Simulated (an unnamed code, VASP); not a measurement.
# Cross-check of WSeS between VASP and the unnamed code

Aim: how closely do two programs agree when they are given the same cell, functional and k mesh? The structure shown is the start of the unnamed-code relaxation below; VASP solves that cell, so the two are compared at the walk's first step.

Program: the unnamed code. Level of theory: plane waves, with VASP 6.6.1 beside it; PBEsol. Results are calculated unless marked as measured.

**1. The starting structure**

The cell holds 3 atoms: 1 W, 1 S and 1 Se. Its edges and angles: a = 3.175 Å, b = 3.175 Å, c = 30.400 Å, α = 90.0°, β = 90.0°, γ = 120.0°. Vacuum lies along c.

**2. The unnamed code: relaxation, PBEsol**

The unnamed code runs on its PAW soft_1 files.

The two programs are compared at the cell with which this relaxation starts, whose forces are those of its first step.

input.yaml

```yaml
crystal:
  lattice:
    - [3.1749262563, 0.0, 0.0]
    - [-1.5874631281, 2.7495667931, 0.0]
    - [0.0, 0.0, 30.4]
  atoms:
    - { symbol: W, position: [0.3333333333, 0.6666666667, 0.3297456079] }
    - { symbol: S, position: [0.6666666667, 0.3333333333, 0.3801879083] }
    - { symbol: Se, position: [0.6666666667, 0.3333333333, 0.2736191153] }
  periodic: [true, true, false]
kpoints:
  mp_grid: { grid: [12, 12, 1] }
hamiltonian:
  xc: pbesol
  pseudopotentials: { kind: paw, paw: { folder: soft_1 }, xc_functional: pbe }
scf:
  occupations: { method: fixed }
output:
  forces: true
  stress: true
  eigenvalues: true
relax:
  adjacent_minimum: "off"
  f_tol: 0.001
  max_steps: 60
```

Command:

```
> dft run input.yaml --threads 4 --pin off --max-ram 16384MiB --backend cpu --events-out ev --progress --plain --runs-dir out
```

Numbers of over 12 decimals in the logs are rounded to 6 here.

What it wrote:

```text
Warning: output.stress: scf.convergence.dr2_threshold = 1e-9 eV (the default of a walk held to its f_tol) is looser than the 3e-10 eV advised for a printed stress (1e-10 eV for each atom of the cell: 3). What an SCF threshold leaves in a stress goes as its square root, and in the free energy as the threshold itself, and one threshold admits the most on a small cell: [figures from the program's tests cut] Every solve  [...]
Engine: dft, aarch64-unknown-linux-gnu
Pseudopotentials: kind: paw
Pseudopotential: W, paw, valence charge 14, recommended cutoff 420 eV (normal), soft_1/W.paw
Pseudopotential: S, paw, valence charge 6, recommended cutoff 420 eV (normal), soft_1/S.paw
Pseudopotential: Se, paw, valence charge 16, recommended cutoff 420 eV (normal), soft_1/Se.paw
Functional definition: PBEsol
  exchange = pbesol_x
  correlation = pbesol_c
Crystal: 3 atoms, lattice volume = 265.382 Å³
Basis set: ecut = 420 eV, 5201 PW (Γ), exchange–correlation on 48×48×432 points (8 copies of the dense FFT grid, shifted against one another)
Bands: 22, of which v1, the nominal top of the filled ones, is band 18 counted from 1 (17 counted from 0)
Symmetry: 6 space group operations
Space group: P3m1 (ITA 156), of the structure as read, at distance tolerance 6.4e-5 Å
k-points: 19 of 144 (time reversal used)
Non-local potential: W, projectors of the file, l = 0: 3, l = 1: 2, l = 2: 2, l = 3: 1
Non-local potential: S, projectors of the file, l = 0: 2, l = 1: 2, l = 2: 1
Non-local potential: Se, projectors of the file, l = 0: 2, l = 1: 2, l = 2: 3, l = 3: 1
PAW form: soft (Blöchl's): semilocal exchange-correlation on the pseudo side does not see the compensation charge
PAW frozen core: W, regenerated for the run's functional, and the local potential with it (the file was generated under x = pbe(κ = 0.804, μ = 0.219515), c = pbe(β = 0.066725))
PAW frozen core: S, regenerated for the run's functional, and the local potential with it (the file was generated under x = pbe(κ = 0.804, μ = 0.219515), c = pbe(β = 0.066725))
PAW frozen core: Se, regenerated for the run's functional, and the local potential with it (the file was generated under x = pbe(κ = 0.804, μ = 0.219515), c = pbe(β = 0.066725))
PAW one-centre angular grid: W, 590 points (default); XC on 64 Gauss nodes
PAW one-centre angular grid: S, 110 points (default); XC on 64 Gauss nodes
PAW one-centre angular grid: Se, 590 points (default); XC on 64 Gauss nodes
Initial density: superposition of atomic densities (neutral atoms: chi_scale 0, normalization atom)
Initial wavefunctions: pseudopotential atomic-orbital guess
Functional: x = pbesol(κ = 0.804, μ = 0.123457), c = pbesol(β = 0.046)
SCF iter   1: F=—  HF=-16569.306066 eV  |F-HF|=—  |Δ(HF+E_count)|=         —  Δρ=1.81e-2  dr2=1.61e0  ethr=3.10e-3  ⟨swp⟩=7.2  Hψ=2435  notcnv=0  defer=34
preconditioner: auto → Resta (q_TF=auto, 1.956 Å⁻¹)  ε∞=2.2  [insulator: Δε(μ)=1.866 eV  Ē_g=8.963 eV  n_scr=18 (ndim 8)  ℏωp=9.7 eV  f_vac=0.763  ε∞_Penn≈2.2  vacuum switching on, ρ_ref=5.8e-3 e/Å³]
SCF iter   2: F=—  HF=-16569.013502 eV  |F-HF|=—  |Δ(HF+E_count)|=   2.93e-1  Δρ=1.03e-2  dr2=1.30e0  ethr=3.10e-3  ⟨swp⟩=4.6  Hψ=973  notcnv=0  defer=37
SCF iter   3: F=—  HF=-16568.986026 eV  |F-HF|=—  |Δ(HF+E_count)|=   2.75e-2  Δρ=7.23e-3  dr2=1.21e0  ethr=3.10e-3  ⟨swp⟩=4.5  Hψ=734  notcnv=0  defer=34
SCF iter   4: F=—  HF=-16568.868244 eV  |F-HF|=—  |Δ(HF+E_count)|=   1.18e-1  Δρ=2.39e-3  dr2=9.21e-3  ethr=3.10e-3  ⟨swp⟩=3.3  Hψ=683  notcnv=0  defer=33
SCF iter   5: F=—  HF=-16568.876886 eV  |F-HF|=—  |Δ(HF+E_count)|=   8.64e-3  Δρ=1.08e-3  dr2=1.30e-2  ethr=2.56e-5  ⟨swp⟩=4.4  Hψ=1168  notcnv=0  defer=38
SCF iter   6: F=—  HF=-16568.874723 eV  |F-HF|=—  |Δ(HF+E_count)|=   2.16e-3  Δρ=4.10e-4  dr2=9.83e-4  ethr=2.56e-5  ⟨swp⟩=3.3  Hψ=740  notcnv=0  defer=37
SCF iter   7: F=—  HF=-16568.874758 eV  |F-HF|=—  |Δ(HF+E_count)|=   3.50e-5  Δρ=3.49e-4  dr2=8.83e-4  ethr=2.73e-6  ⟨swp⟩=4.3  Hψ=1096  notcnv=0  defer=38
[...]
relax step   1: F+E_penalty+E_count = -16568.87461577 eV  Δ(F+E_penalty+E_count) = +0.000e0 eV  max|allowed force component| = 2.394e-1 eV/Å  Δτ_max = 0.0000 Å  (13 SCF iters, dr2 threshold 1.00e-7 eV, accepted)
[...]
relax step   2: F+E_penalty+E_count = -16568.87563608 eV  Δ(F+E_penalty+E_count) = -1.020e-3 eV  max|allowed force component| = 2.281e-1 eV/Å  Δτ_max = 0.0229 Å  (6 SCF iters, dr2 threshold 3.58e-6 eV, accepted)
[...]
relax step   3: F+E_penalty+E_count = -16568.87748312 eV  Δ(F+E_penalty+E_count) = -1.847e-3 eV  max|allowed force component| = 7.478e-3 eV/Å  Δτ_max = 0.0107 Å  (5 SCF iters, dr2 threshold 3.25e-6 eV, accepted)
[...]
relax step   4: F+E_penalty+E_count = -16568.87748377 eV  Δ(F+E_penalty+E_count) = -6.494e-7 eV  max|allowed force component| = 7.736e-3 eV/Å  Δτ_max = 0.0000 Å  (7 SCF iters, accepted)
[...]
relax step   5: F+E_penalty+E_count = -16568.87748520 eV  Δ(F+E_penalty+E_count) = -1.426e-6 eV  max|allowed force component| = 1.471e-3 eV/Å  Δτ_max = 0.0002 Å  (5 SCF iters, dr2 threshold 3.74e-9 eV, accepted)
[...]
relax step   6: F+E_penalty+E_count = -16568.87748523 eV  Δ(F+E_penalty+E_count) = -3.717e-8 eV  max|allowed force component| = 1.380e-5 eV/Å  Δτ_max = 0.0000 Å  (4 SCF iters, accepted)
SCF converged after 4 iterations
Free energy (F): -16568.877485 eV
Harris-Foulkes:  -16568.877485 eV  (|F-HF|=4.87e-10)
Internal energy: -16568.877485 eV  (E = F + TS)
E sigma→0 (E₀):  -16568.877485 eV
Fermi energy:    -5.422387 eV
--- Per-component energies (eV) ---
  E_band       = -1143.226728
  E_kinetic    = 641.254590
  E_local      = -85345.970113  (includes V_loc(G=0)·N_el)
  E_nonlocal   = -340.659143
  E_hartree    = 42335.366022
  E_xc         = -439.776865
  E_vxc        = -405.724928  (∫ρ·V_xc dr)
  E_paw        = -11129.632156  (= ΣΔE_a)
  E_vpaw       = -362.861215  (= ΣTr[D̂ρ^β])
  E_aug_tail   = -0.000204  (compensation charges beyond the density's cutoff)
  E_ewald      = 37709.248124
  E_core_change = 1.292259  (= ΣΔE_core)
  E_smearing   = -0.000000  (= −TS)
  E_closure    = -0.000000  (closes the sum)
  Σ components = -16568.877485   (vs F -16568.877485, Δ=0.00e0)
--- Forces (eV/Å), atoms counted from 1 ---
  atom   1  W      0.00000000    -0.00000000    -0.00001249
  atom   2  S      0.00000000    -0.00000000     0.00000656
  atom   3  Se    -0.00000000     0.00000000     0.00000988
  max |Σ_I F_I| component: 3.95e-6 eV/Å
--- 2D stress c σ (N/m, compression-positive) ---
        1.758647       0.000000       0.000000
        0.000000       1.758647       0.000000
        0.000000       0.000000       0.000000
  P = ½ c Tr σ = 1.7586 N/m
--- Band table (eV; the first three rows and the last of 19) ---
  k-point 0: bands = [... 14 lower, -7.8524, -6.5522, -6.5522, -5.6899, -2.3078, -2.3078, -2.0354, -2.0354]
  k-point 1: bands = [... 14 lower, -7.9490, -6.7171, -6.6139, -5.7077, -2.5347, -2.4373, -2.2588, -2.0147]
  k-point 2: bands = [... 14 lower, -7.7900, -6.9966, -6.8436, -5.8943, -3.1975, -2.5205, -2.5076, -1.5921]
  k-point 18: bands = [... 14 lower, -9.2347, -8.8178, -7.8548, -5.4224, -3.4426, -2.4086, -1.4657, 0.1869]
--- Relaxed structure (6 steps of the walk, 6 accepted, 0 SCFs on fresh bases) ---
  F+E_penalty+E_count = -16568.87748523 eV   max|allowed force component| = 1.380e-5 eV/Å
  cell:  # Å, volume = 265.3820 Å³
    - [3.174926, -2.8867600868389436e-11, 0.0]
    - [-1.587463, 2.749567, 0.0]
    - [0.0, 0.0, 30.4]
  atoms:
    - { symbol: W, position: [0.333333, 0.666667, 0.329750] }
    - { symbol: S, position: [0.666667, 0.333333, 0.380587] }
    - { symbol: Se, position: [0.666667, 0.333333, 0.273216] }
```

Wall time 23 s (4 threads of Arm Neoverse V1, shared host); peak memory 0.6 GiB.

In the SCF lines HF is the Harris–Foulkes energy and dr2 the Hartree energy of the density residual, in eV; the loop may stop once dr2 is under the threshold and the program's other checks hold. Hψ counts applications of the Hamiltonian.

**3. VASP: single point, PBEsol, start cell, pair 1**

The same cell, functional and mesh now go to VASP, with its own data sets.

Lines of VASP's logs that name or quote its potential files are left out.

INCAR

```
SYSTEM = WSeS
PREC = Accurate
ENCUT = 520
EDIFF = 1E-06
NELM = 120
ISMEAR = 0
SIGMA = 0.01
LREAL = .FALSE.
ALGO = Normal
GGA = PS
NBANDS = 15
LASPH = .TRUE.
LORBIT = 11
LWAVE = .FALSE.
LCHARG = .FALSE.
ISIF = 2
LDIPOL = .TRUE.
IDIPOL = 3
DIPOL = 0.5 0.5 0.328
LVHAR = .TRUE.
GGA_COMPAT = .FALSE.
EFERMI = MIDGAP
NELMDL = -8
KPAR = 2
```

POSCAR

```
WSeS
1.0
    3.1749262563      0.0000000000      0.0000000000
   -1.5874631281      2.7495667931      0.0000000000
    0.0000000000      0.0000000000     30.4000000000
W S Se
1 1 1
Direct
    0.3333334190      0.6666668381      0.3297455921
    0.6666667523      0.3333335048      0.3801878947
    0.6666667523      0.3333335048      0.2736191118
```

KPOINTS

```
Automatic mesh
0
Gamma
12 12 1
0 0 0
```

Potentials, in the order of the species: W, S and Se (PBE family, release 64).

Command:

```
> mpirun -np 2 vasp_std
```

What it wrote:

```text
[banner, memory and clock lines left out]
running    2 mpi-ranks, on    1 nodes
 distrk:  each k-point on    1 cores,    2 groups
 distr:  one band on    1 cores,    1 groups

 POSCAR found type information on POSCAR W S Se
 POSCAR found :  3 types and       3 ions
|                                                                             |
|               ----> ADVICE to this user running VASP <----                  |
|                                                                             |
|     You enforced a specific xc type in the INCAR file but a different       |
|     [... a line on the potential file left out ...]
|     I HOPE YOU KNOW WHAT YOU ARE DOING!                                     |
|                                                                             |

 LDA part: xc-table for (Slater+PW92), standard interpolation
 POSCAR, INCAR and KPOINTS ok, starting setup
 FFT: planning ... GRIDC
 FFT: planning ... GRID_SOFT
 FFT: planning ... GRID
 WAVECAR not read
 entering main loop
       N       E                     dE             d eps       ncg     rms          rms(c)
DAV:   1     0.138289730087E+03    0.13829E+03   -0.56810E+03   570   0.845E+02
DAV:   2    -0.802883649592E+01   -0.14632E+03   -0.13604E+03   995   0.161E+02
DAV:   3    -0.250863046525E+02   -0.17057E+02   -0.16953E+02   759   0.700E+01
DAV:   4    -0.254228551816E+02   -0.33655E+00   -0.33490E+00   812   0.122E+01
DAV:   5    -0.254301372275E+02   -0.72820E-02   -0.72789E-02   761   0.169E+00
DAV:   6    -0.254304200305E+02   -0.28280E-03   -0.28280E-03   800   0.341E-01
DAV:   7    -0.254304283000E+02   -0.82695E-05   -0.82694E-05   817   0.526E-02
DAV:   8    -0.254304287615E+02   -0.46147E-06   -0.46152E-06   704   0.118E-02    0.271E+01
DAV:   9    -0.244852815907E+02    0.94515E+00   -0.22930E+00   897   0.113E+01    0.117E+01
DAV:  10    -0.243374097942E+02    0.14787E+00   -0.10635E+00   752   0.769E+00    0.546E+00
DAV:  11    -0.242684963704E+02    0.68913E-01   -0.16030E-01   710   0.355E+00    0.825E-01
DAV:  12    -0.242671930051E+02    0.13034E-02   -0.28088E-02   794   0.115E+00    0.440E-01
DAV:  13    -0.242653799457E+02    0.18131E-02   -0.77081E-03   752   0.622E-01    0.144E-01
DAV:  14    -0.242653522764E+02    0.27669E-04   -0.60189E-04   787   0.193E-01    0.754E-02
[...]
DAV:  21    -0.242659209612E+02   -0.22846E-04   -0.10162E-06   655   0.396E-03    0.174E-03
DAV:  22    -0.242659326605E+02   -0.11699E-04   -0.21441E-07   656   0.225E-03    0.146E-03
DAV:  23    -0.242659392691E+02   -0.66086E-05   -0.23593E-07   602   0.154E-03    0.321E-04
DAV:  24    -0.242659436804E+02   -0.44113E-05   -0.89432E-08   586   0.962E-04    0.437E-04
DAV:  25    -0.242659467600E+02   -0.30796E-05   -0.70865E-08   558   0.664E-04    0.342E-04
DAV:  26    -0.242659483757E+02   -0.16157E-05   -0.35278E-08   523   0.524E-04    0.158E-04
DAV:  27    -0.242659494344E+02   -0.10588E-05   -0.18759E-08   523   0.471E-04    0.150E-04
DAV:  28    -0.242659496715E+02   -0.23703E-06   -0.33094E-09   579   0.188E-04
   1 F= -.24265950E+02 E0= -.24265950E+02  d E =0.000000E+00
```

From OUTCAR (step 3):

```text
ion  position               nearest neighbor table
   1  0.333  0.667  0.330-   2 2.39   2 2.39   2 2.39   3 2.50   3 2.50   3 2.50
   2  0.667  0.333  0.380-   1 2.39   1 2.39   1 2.39
   3  0.667  0.333  0.274-   1 2.50   1 2.50   1 2.50

  LATTYP: Found a hexagonal cell.
 ALAT       =     3.1749262563
 C/A-ratio  =     9.5750255426

 Subroutine GETGRP returns: Found  6 space group operations
 (whereof  6 operations were pure point group operations)

The static configuration has the point symmetry C_3v.

 Found     19 irreducible k-points:

   k-points           NKPTS =     19   k-points in BZ     NKDIM =     19   number of bands    NBANDS=     15

   dimension x,y,z NGX =    24 NGY =   24 NGZ =  240
   dimension x,y,z NGXF=    48 NGYF=   48 NGZF=  480

   ENCUT  =  520.0 eV  38.22 Ry    6.18 a.u.   5.90  5.90 56.52*2*pi/ulx,y,z

   NELECT =      18.0000    total number of electrons

 k-points in reciprocal lattice and weights: Automatic mesh
   0.00000000  0.00000000  0.00000000       0.007
   0.08333333  0.00000000  0.00000000       0.042
   0.16666667  0.00000000  0.00000000       0.042
   0.25000000  0.00000000  0.00000000       0.042
   0.33333333  0.00000000  0.00000000       0.042
   0.41666667  0.00000000  0.00000000       0.042
   0.50000000  0.00000000  0.00000000       0.021
   0.08333333  0.08333333  0.00000000       0.042
   0.16666667  0.08333333  0.00000000       0.083
[...]
0.33333333  0.25000000  0.00000000       0.083
   0.33333333  0.33333333  0.00000000       0.014

 dipolmoment           0.000000      0.000000      0.033439 electrons x Angstroem

 average (electrostatic) potential at core
       1 -48.3443       2 -94.5377       3 -61.1790

 E-fermi :  -2.2425

 k-point     1 :       0.0000    0.0000    0.0000
  band No.  band energies     occupation
    ...
      5      -5.8272      2.00000
      6      -5.5369      2.00000
      7      -4.3251      2.00000
      8      -4.3251      2.00000
      9      -3.3798      2.00000
     10      -0.0108      0.00000
     11      -0.0108      0.00000
     12       0.2878      0.00000
     13       0.2878      0.00000
     14       1.4328      0.00000
    ...

 k-point     2 :       0.0833    0.0000    0.0000
  band No.  band energies     occupation
    ...
      5      -5.7346      2.00000
      6      -5.6734      2.00000
      7      -4.4911      2.00000
      8      -4.3641      2.00000
      9      -3.4029      2.00000
     10      -0.2174      0.00000
     11      -0.1364      0.00000
     12       0.0540      0.00000
     13       0.2912      0.00000
     14       1.6554      0.00000
    ...

 k-point     3 :       0.1667    0.0000    0.0000
  band No.  band energies     occupation
    ...
      5      -6.2021      2.00000
      6      -5.5671      2.00000
      7      -4.7768      2.00000
      8      -4.5597      2.00000
      9      -3.6018      2.00000
     10      -0.8746      0.00000
     11      -0.2124      0.00000
     12      -0.2087      0.00000
     13       0.7110      0.00000
     14       2.0952      0.00000
    ...

  Total        1.1434172      1.1434172      0.7226661      0.0000000     -0.0000000     -0.0000000
  in kB        6.9030943      6.9030943      4.3629149      0.0000000     -0.0000000     -0.0000000
  external PRESSURE =       6.0563679 kB  Pullay stress =       0.0000000 kB

  energy-cutoff  :      520.00
  volume of cell :      265.38
      direct lattice vectors                 reciprocal lattice vectors
     3.174926256  0.000000000  0.000000000     0.314967945  0.181846828  0.000000000
    -1.587463128  2.749566793  0.000000000     0.000000000  0.363693656  0.000000000
     0.000000000  0.000000000 30.400000000     0.000000000  0.000000000  0.032894737

 POSITION                                       TOTAL-FORCE (eV/Angst)
 -----------------------------------------------------------------------------------
     -0.00000      1.83305     10.02427         0.000000      0.000000      0.007162
      1.58746      0.91652     11.55771        -0.000000      0.000000      0.224369
      1.58746      0.91652      8.31802         0.000000     -0.000000     -0.231530
 -----------------------------------------------------------------------------------
    total drift:                                0.000000     -0.000420      0.000099

  FREE ENERGIE OF THE ION-ELECTRON SYSTEM (eV)
  ---------------------------------------------------
  free  energy   TOTEN  =       -24.2659496715 eV

  energy  without entropy=      -24.2659496715  energy(sigma->0) =      -24.26594967

 vacuum level on the upper side and lower side of the slab         2.629         1.936

 total charge
# of ion       s       p       d       tot
------------------------------------------
    1        0.562   0.703   4.321   5.586
    2        1.351   2.353   0.000   3.704
    3        1.478   2.368   0.076   3.922
--------------------------------------------------
tot          3.390   5.425   4.397  13.212

[... 3 further parts left out ...]
```

This run has no spin polarisation, so a moment on W, if there is one, isn't seen. The data set W keeps the semicore shell frozen, which is cheaper and a little less accurate.

**4. Differences**

Known differences besides the potentials themselves: fixed occupations in the unnamed code, narrow Gaussian smearing in VASP; the unnamed code cuts the interaction across the vacuum, VASP repeats the sheet with a dipole correction (LDIPOL); the data sets hold 36 valence electrons in the unnamed code (on its PAW soft_1 files) and 18 in VASP; the cutoff is 420 eV in the unnamed code and 520 eV in VASP; the unnamed code makes its cores anew for this functional, VASP keeps those of its PBE data sets. Total energies have different zeros and are not compared.

Forces (eV/Å; atoms numbered as in POSCAR):

| atom | unnamed code x, y, z | VASP x, y, z |
| --- | --- | --- |
| W1 | 0.000, 0.000, -0.006 | 0.000, 0.000, 0.007 |
| S2 | 0.000, 0.000, 0.239 | 0.000, 0.000, 0.224 |
| Se3 | 0.000, 0.000, -0.234 | 0.000, 0.000, -0.232 |

The forces differ by 6.6 meV/Å r.m.s., which is 6.2 % of the r.m.s. force of 0.107 eV/Å (both taken over all components). Where the cell holds vacuum, a pressure given here is an average over it and none of the material.

**5. The unnamed code: relaxation, PBEsol**

The two programs are compared at the cell with which this relaxation starts, whose forces are those of its first step.

The structure compared here is the start of the unnamed-code relaxation; VASP solves that cell, so the two are compared at the walk's first step.

input.yaml, the sections that differ from step 2:

```yaml
crystal:
  lattice:
    - [3.1107863319, 0.0, 0.0]
    - [-1.5553931659, 2.777340195, 0.0]
    - [0.0, 0.0, 30.4]
  atoms:
    - { symbol: W, position: [0.3342013127, 0.6684026254, 0.3297512435] }
    - { symbol: S, position: [0.6661604983, 0.3323209967, 0.3805835589] }
    - { symbol: Se, position: [0.6663048556, 0.3326097112, 0.2732178291] }
  periodic: [true, true, false]
# kpoints, hamiltonian, scf, output, relax: as in step 2
```

Command:

```
> dft run input.yaml --threads 4 --pin off --max-ram 16384MiB --backend cpu --events-out ev --progress --plain --runs-dir out
```

What it wrote:

```text
[...]
Crystal: 3 atoms, lattice volume = 262.647 Å³
Basis set: ecut = 420 eV, 5117 PW (Γ), exchange–correlation on 48×48×432 points (8 copies of the dense FFT grid, shifted against one another)
Bands: 22, of which v1, the nominal top of the filled ones, is band 18 counted from 1 (17 counted from 0)
Symmetry: 2 space group operations
[...]
--- Relaxed structure (5 steps of the walk, 5 accepted, 0 SCFs on fresh bases) ---
  F+E_penalty+E_count = -16568.84837215 eV   max|allowed force component| = 9.910e-5 eV/Å
  cell:  # Å, volume = 262.6472 Å³
    - [3.1107863319, -2.800153569496829e-11, 0.0]
    - [-1.555393165925, 2.777340, 0.0]
    - [0.0, 0.0, 30.4]
  atoms:
    - { symbol: W, position: [0.334634, 0.669267, 0.329755] }
    - { symbol: S, position: [0.665903, 0.331806, 0.380783] }
    - { symbol: Se, position: [0.666130, 0.332260, 0.273015] }
[key lines of the parts left out:]
SCF converged after 4 iterations
Free energy (F): -16568.848372 eV
Fermi energy:    -5.398803 eV
P = ½ c Tr σ = 2.8086 N/m
```

The job ended after 40 s (4 threads of Arm Neoverse V1, shared host; peak memory 0.69 GiB).

[end of part 1 of 2]

[Lines on the potential files, build, host, timing and source positions are cut from VASP's logs without a mark.]

[Logs are printed without paths, hosts, clocks, repeated set-up lines and the standing remarks that a program may print on its own settings, such as how far it seeks lower states.]

[Hosts, paths, dates, database ids (printed as entryN), source tags and the programs' standing remarks are cut or masked in the printed files.]

[VASP runs that did not converge can be left out without a line of their own.]
